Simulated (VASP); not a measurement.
# Ag2IBr: structure and properties in VASP, part 2 of 3

Aim: relax Ag2IBr, then compute properties on the relaxed cell. The cell is invented: it takes the structure of COD entry 9008829, AgI (space group 216 there), with some of its atoms replaced by other elements, volume scaled by an estimate. It may not be a known or stable phase. The atoms of the start are displaced at random from the sites of a R3m cell.

VASP 6.6.1; r2SCAN with rVV10; plane waves and PAW (I, Ag, Br); invented cell.

So far, gap on the k-mesh (eV): step 2 (rough relaxation of the start cell) 1.36.

### Step 3. Relaxing cell and atoms (r2SCAN + rVV10)

Properties are meant for the cell that this level of theory prefers, so cell and atoms are relaxed first (ISIF = 3) until forces and stress are small; EDIFFG sets the threshold.

INCAR reads:

```
SYSTEM = Ag2IBr
PREC = Accurate
ENCUT = 400
EDIFF = 1E-06
NELM = 100
ISMEAR = -1
SIGMA = 0.05
LREAL = .FALSE.
ALGO = Normal
METAGGA = R2SCAN
LUSE_VDW = .TRUE.
IVDW_NL = 2
BPARAM = 11.95
CPARAM = 0.0093
LASPH = .TRUE.
NBANDS = 24
LORBIT = 11
LWAVE = .FALSE.
LCHARG = .FALSE.
KPAR = 2
IBRION = 2
NSW = 60
ISIF = 3
EDIFFG = -0.01
```

POSCAR reads:

```
Ag2IBr
1.0
    2.2582845976      1.2969698912      7.2874507040
   -2.2497318091      1.3043363486      7.2836470338
    0.0106454564     -2.6036041561      7.2859439082
I Ag Br
1 2 1
Direct
    0.6274258441      0.6217448696      0.6240437516
    0.4969449635      0.4965933403      0.4934671339
    0.0061817530      0.0027978114      0.0044848231
    0.1307884395      0.1259749787      0.1253572914
```

KPOINTS reads:

```
Automatic mesh
0
Gamma
7 7 7
0 0 0
```

PAW data sets: I, Ag and Br (PBE family, release 64).

On the command line:

```bash
> mpirun -np 2 vasp_std
```

Output:

```text
[banner, memory and clock lines left out]
running    2 mpi-ranks, on    1 nodes
 distrk:  each k-point on    1 cores,    2 groups
 distr:  one band on    1 cores,    1 groups

 POSCAR found type information on POSCAR I AgBr
 POSCAR found :  3 types and       4 ions
 [... a notice as in an earlier step ...]

 [... a notice as in an earlier step ...]

 LDA part: xc-table for (None), standard interpolation
 POSCAR, INCAR and KPOINTS ok, starting setup
 FFT: planning ... GRIDC
 FFT: planning ... GRID_SOFT
 FFT: planning ... GRID
 WAVECAR not read
 entering main loop
       N       E                     dE             d eps       ncg     rms          rms(c)
Total rVV10 correction in eV:      1.2576386    46.0444761
Total rVV10 correction in eV:      1.2576386    46.0444761
DAV:   1     0.110170590103E+03    0.11017E+03   -0.14026E+04  8440   0.106E+03
DAV:   2    -0.807030183092E+02   -0.19087E+03   -0.18429E+03  9640   0.237E+02
DAV:   3    -0.900632326089E+02   -0.93602E+01   -0.93178E+01  9984   0.541E+01
DAV:   4    -0.901805261777E+02   -0.11729E+00   -0.11726E+00 10728   0.641E+00
DAV:   5    -0.901814164780E+02   -0.89030E-03   -0.89019E-03 10464   0.534E-01    0.758E+00
Total rVV10 correction in eV:      1.2532283    46.0444760
Total rVV10 correction in eV:      1.2532283    46.0444760
DAV:   6    -0.807892252451E+02    0.93922E+01   -0.92165E+00  8296   0.280E+01    0.867E+00
Total rVV10 correction in eV:      1.2590747    46.0444760
Total rVV10 correction in eV:      1.2590747    46.0444760
DAV:   7    -0.807000372368E+02    0.89188E-01   -0.32776E-01 10160   0.510E+00    0.607E+00
Total rVV10 correction in eV:      1.2717721    46.0444760
Total rVV10 correction in eV:      1.2717721    46.0444760
DAV:   8    -0.806678741525E+02    0.32163E-01   -0.30727E-01  8448   0.613E+00    0.131E+00
Total rVV10 correction in eV:      1.2776199    46.0444760
Total rVV10 correction in eV:      1.2776199    46.0444760
DAV:   9    -0.806712976888E+02   -0.34235E-02   -0.21516E-02 10048   0.917E-01    0.625E-01
Total rVV10 correction in eV:      1.2774412    46.0444760
Total rVV10 correction in eV:      1.2774412    46.0444760
DAV:  10    -0.806686823749E+02    0.26153E-02   -0.59149E-03  8960   0.865E-01    0.302E-01
Total rVV10 correction in eV:      1.2777817    46.0444760
Total rVV10 correction in eV:      1.2777817    46.0444760
DAV:  11    -0.806685024924E+02    0.17988E-03   -0.33386E-03 10200   0.490E-01    0.467E-02
Total rVV10 correction in eV:      1.2777630    46.0444760
Total rVV10 correction in eV:      1.2777630    46.0444760
DAV:  12    -0.806685226116E+02   -0.20119E-04   -0.21792E-04  9296   0.917E-02    0.755E-02
Total rVV10 correction in eV:      1.2778001    46.0444760
Total rVV10 correction in eV:      1.2778001    46.0444760
DAV:  13    -0.806685234058E+02   -0.79416E-06   -0.11504E-05 10632   0.359E-02    0.560E-02
Total rVV10 correction in eV:      1.2778195    46.0444760
Total rVV10 correction in eV:      1.2778195    46.0444760
DAV:  14    -0.806685141357E+02    0.92701E-05   -0.30728E-05  8824   0.410E-02    0.245E-02
Total rVV10 correction in eV:      1.2778339    46.0444760
Total rVV10 correction in eV:      1.2778339    46.0444760
DAV:  15    -0.806685144498E+02   -0.31419E-06   -0.41863E-06  8704   0.177E-02
Total rVV10 correction in eV:      1.2779096    46.0444760
Total rVV10 correction in eV:      1.2779096    46.0444760
Total rVV10 correction in eV:      1.2778540    46.0444760
Total rVV10 correction in eV:      1.2778540    46.0444760
   1 F= -.80668514E+02 E0= -.80668514E+02  d E =-.806685E+02
 curvature:   0.00 expect dE= 0.000E+00 dE for cont linesearch  0.000E+00
 trial: gam= 0.00000 g(F)=  0.217E-04 g(S)=  0.105E-04 ort = 0.000E+00 (trialstep = 0.100E+01)
 search vector abs. value=  0.322E-04
 bond charge predicted
       N       E                     dE             d eps       ncg     rms          rms(c)
Total rVV10 correction in eV:      1.2778629    46.0444760
Total rVV10 correction in eV:      1.2778629    46.0444760
DAV:   1    -0.806685522198E+02   -0.38084E-04   -0.59614E-03  8416   0.436E-01    0.392E-02
Total rVV10 correction in eV:      1.2778545    46.0444760
Total rVV10 correction in eV:      1.2778545    46.0444760
DAV:   2    -0.806685459758E+02    0.62439E-05   -0.10455E-04  9912   0.703E-02    0.158E-02
Total rVV10 correction in eV:      1.2778541    46.0444760
Total rVV10 correction in eV:      1.2778541    46.0444760
DAV:   3    -0.806685416635E+02    0.43124E-05   -0.70928E-06  9632   0.184E-02    0.803E-03
Total rVV10 correction in eV:      1.2778550    46.0444760
Total rVV10 correction in eV:      1.2778550    46.0444760
DAV:   4    -0.806685407087E+02    0.95478E-06   -0.28678E-06  7856   0.128E-02
Total rVV10 correction in eV:      1.2778573    46.0444760
Total rVV10 correction in eV:      1.2778573    46.0444760
Total rVV10 correction in eV:      1.2778564    46.0444760
Total rVV10 correction in eV:      1.2778564    46.0444760
   2 F= -.80668541E+02 E0= -.80668541E+02  d E =-.262588E-04
 trial-energy change:   -0.000026  1 .order   -0.000026   -0.000032   -0.000020
 step:   2.7295(harm=  2.7295)  dis= 0.00158  next Energy=   -80.668558 (dE=-0.440E-04)
 reached required accuracy - stopping structural energy minimisation
```

It took 20 min on 2 MPI ranks of Intel Xeon 6975P-C (Granite Rapids), shared host; peak memory 2.1 GiB.

OUTCAR, selected parts (step 3):

```text
  LATTYP: Found a triclinic cell.
 ALAT       =     4.5080240301
 B/A-ratio  =     1.0014512689
 C/A-ratio  =     1.9840330227
 COS(alpha) =     0.0000764372
 COS(beta)  =     0.5016706352
 COS(gamma) =     0.5020994405

The static configuration has the point symmetry C_1 .

 Found    172 irreducible k-points:

   k-points           NKPTS =    172   k-points in BZ     NKDIM =    172   number of bands    NBANDS=     24

   dimension x,y,z NGX =    50 NGY =   50 NGZ =   50
   dimension x,y,z NGXF=   100 NGYF=  100 NGZF=  100

   ENCUT  =  400.0 eV  29.40 Ry    5.42 a.u.  12.62 12.61 12.62*2*pi/ulx,y,z

   NELECT =      36.0000    total number of electrons

 E-fermi :   2.9239

 k-point     1 :       0.0000    0.0000    0.0000
  band No.  band energies     occupation
    ...
     14       1.3161      2.00000
     15       1.3282      2.00000
     16       2.0341      2.00000
     17       2.1944      2.00000
     18       2.1960      2.00000
     19       3.5603      0.00001
     20       5.6093      0.00000
     21       8.9089      0.00000
     22       8.9372      0.00000
     23       9.1305      0.00000
    ...

 k-point     2 :       0.1429   -0.0000    0.0000
  band No.  band energies     occupation
    ...
     14       0.9332      2.00000
     15       1.1946      2.00000
     16       1.5722      2.00000
     17       1.9045      2.00000
     18       1.9969      2.00000
     19       4.2412      0.00000
     20       6.2032      0.00000
     21       8.3628      0.00000
     22       8.6368      0.00000
     23       9.2174      0.00000
    ...

  Total       -0.0321131     -0.0286204     -0.0242430      0.0068230      0.0016247     -0.0039405
  in kB       -0.4012527     -0.3576112     -0.3029153      0.0852535      0.0203003     -0.0492368
  external PRESSURE =      -0.3539264 kB  Pullay stress =       0.0000000 kB

  energy-cutoff  :      400.00
  volume of cell :      128.23
      direct lattice vectors                 reciprocal lattice vectors
     2.257440814  1.297504572  7.288727198     0.222022799  0.128408075  0.045575393
    -2.249805580  1.304255818  7.285316242    -0.221708362  0.127744811  0.045926267
     0.009653281 -2.603127217  7.287250461    -0.000418276 -0.256145001  0.045727263

 POSITION                                       TOTAL-FORCE (eV/Angst)
 -----------------------------------------------------------------------------------
      0.02387      0.00043     13.65089         0.002751     -0.001203      0.007854
      0.00963      0.00791     10.83599         0.005540     -0.000415      0.002810
      0.00746      0.00010      0.09750        -0.002398      0.001153     -0.009013
      0.01274      0.00769      2.78456        -0.005893      0.000464     -0.001651
 -----------------------------------------------------------------------------------
    total drift:                                0.000052      0.000030     -0.000698

  FREE ENERGIE OF THE ION-ELECTRON SYSTEM (eV)
  ---------------------------------------------------
  free  energy   TOTEN  =       -80.6685407087 eV

  energy  without entropy=      -80.6685406819  energy(sigma->0) =      -80.66854070

 total charge
# of ion       s       p       d       tot
------------------------------------------
    1        1.497   2.806   0.036   4.339
    2        0.258   0.184   9.340   9.783
    3        0.297   0.222   9.317   9.836
    4        1.600   3.248   0.029   4.877
--------------------------------------------------
tot          3.652   6.460  18.722  28.834

[... 2 parts as in an earlier step ...]

[... 7 further parts left out ...]
```

CONTCAR:

```
Ag2IBr
   1.00000000000000
     2.2574408138376030    1.2975045715669424    7.2887271978445147
    -2.2498055795986365    1.3042558178276640    7.2853162421857860
     0.0096532814894986   -2.6031272172777955    7.2872504607015864
  I               Ag              Br
     1     2     1
Direct
     0.6274979759342025    0.6216977531231862    0.6240983325629225
     0.4970084121691925    0.4965328675593194    0.4934692873994160
     0.0061125640022345    0.0028380191144150    0.0044290005678896
     0.1307220479943738    0.1260423602030833    0.1253563794697687
```

Little changed from the start: no atom moved by 0.005 Å and no cell edge by 0.1 %.

This step gave:

```
irreducible k-points            : 172
free energy (TOTEN)             : -80.6685 eV
Fermi energy                    : 2.924 eV
pressure                        : -0.03539 GPa
SCF cycles over all ionic steps : 19
gap on the k-mesh               : 1.364 eV
least direct gap on the k-mesh  : 1.364 eV
```

It ends with a largest force of 0.009 eV/Å and a pressure of -0.04 GPa.

[end of part 2 of 3]

[Lines on the potential files, build, host, timing and source positions are cut from VASP's logs without a mark.]

[Logs are printed without paths, hosts, clocks, repeated set-up lines and the standing remarks that a program may print on its own settings, such as how far it seeks lower states.]

[Hosts, paths, dates, database ids (printed as entryN), source tags and the programs' standing remarks are cut or masked in the printed files.]

[A measured line is paired with the nearest computed mode of its activity, which favours agreement.]

[In band tables of VASP the shares of atoms and orbitals are scaled to a sum of 1 inside the atoms' spheres.]
